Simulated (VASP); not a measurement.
All values below come from LDA (Ceperley-Alder, Perdew-Zunger), VASP's LDA PAW potentials (set 64) (plane waves; VASP). Each cell was relaxed at this level, without spin-orbit coupling.

Q: Which of these comes out without a gap?
A. SrTe, Fm-3m (225)
B. Rh, Fm-3m (225)
C. PbI2, P-3m1 (164)
D. MgH2, P4_2/mnm (136)

A: B, Rh, Fm-3m (225). The others have gaps of 1.91 eV (PbI2, P-3m1 (164)), 3.42 eV (MgH2, P4_2/mnm (136)), 1.41 eV (SrTe, Fm-3m (225)).
